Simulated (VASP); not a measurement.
```
CELL_PARAMETERS angstrom
      2.12732    -1.22828     0.00000
      2.12732     1.22828     0.00000
     -1.37907     0.00000     3.50284
ATOMIC_POSITIONS crystal
  C  0.83336 0.83336 0.00009
  C  0.16664 0.16664 0.99991
```

Method: PBEsol GGA, VASP's PBE PAW potentials (set 64) (plane waves; VASP). Numerical set-up: 520 eV cut-off, 11×11×7 Γ-centred mesh, Gaussian smearing of 0.050 eV, potentials C.

Energy and stress use the plane-wave basis of the starting cell.

### Question
The ions, cell shape and volume are relaxed. Give the cell that the relaxation ends in.

### Answer

```
CELL_PARAMETERS angstrom
      2.13090    -1.23036    -0.00411
      2.13090     1.23036    -0.00411
     -1.38814     0.00000     3.59236
ATOMIC_POSITIONS crystal
  C  0.83333 0.83333 0.99999
  C  0.16667 0.16667 0.00001
```
Space group C2/m (12), at a tolerance of 0.03 Å.

### Question
How do energy and volume change from the first to the last step?

### Answer
The energy (σ→0) changes by -0.5 meV/atom and the volume by +2.8 %, in 19 ionic steps.

| step | E(σ→0) (eV) | max force (eV/Å) | pressure (GPa) | volume (Å³) |
|---|---|---|---|---|
| 1 | -19.2899 | 0.004 | 1.55 | 18.31 |
| 2 | -19.2881 | 0.009 | -3.15 | 18.54 |
| 3 | -19.2904 | 0.002 | 0.12 | 18.38 |
| 4 | -19.2904 | 0.005 | 0.05 | 18.40 |
| 5 | -19.2905 | 0.017 | -0.01 | 18.44 |
| 6 | -19.2906 | 0.042 | -0.02 | 18.52 |
| 7 | -19.2907 | 0.092 | -0.17 | 18.69 |
| 8 | -19.2907 | 0.088 | -0.16 | 18.69 |
| 9 | -19.2907 | 0.077 | -0.16 | 18.71 |
| 10 | -19.2908 | 0.055 | -0.15 | 18.73 |
| 11 | -19.2908 | 0.029 | -0.14 | 18.78 |
| 12 | -19.2908 | 0.030 | -0.08 | 18.78 |
| 13 | -19.2908 | 0.031 | -0.08 | 18.79 |
| 14 | -19.2908 | 0.036 | -0.08 | 18.80 |
| 15 | -19.2908 | 0.032 | -0.04 | 18.80 |
| 16 | -19.2909 | 0.019 | 0.02 | 18.81 |
| 17 | -19.2909 | 0.008 | 0.15 | 18.83 |
| 18 | -19.2909 | 0.005 | 0.12 | 18.83 |
| 19 | -19.2909 | 0.006 | 0.10 | 18.82 |

The structure comes from a computed database's C entry (C2/m): graphite with nearly ABC-stacked layers. How it stands against other phases isn't given here. PBEsol has no dispersion term, though dispersion is what mainly binds the layers, so the energy hardly changes with their spacing. The relaxed spacing, and with it the volume, is therefore not a reliable prediction for graphite, and the fixed plane-wave basis can shift it too. This run relaxes it. Symmetry was kept, so distortions that lower it aren't found.
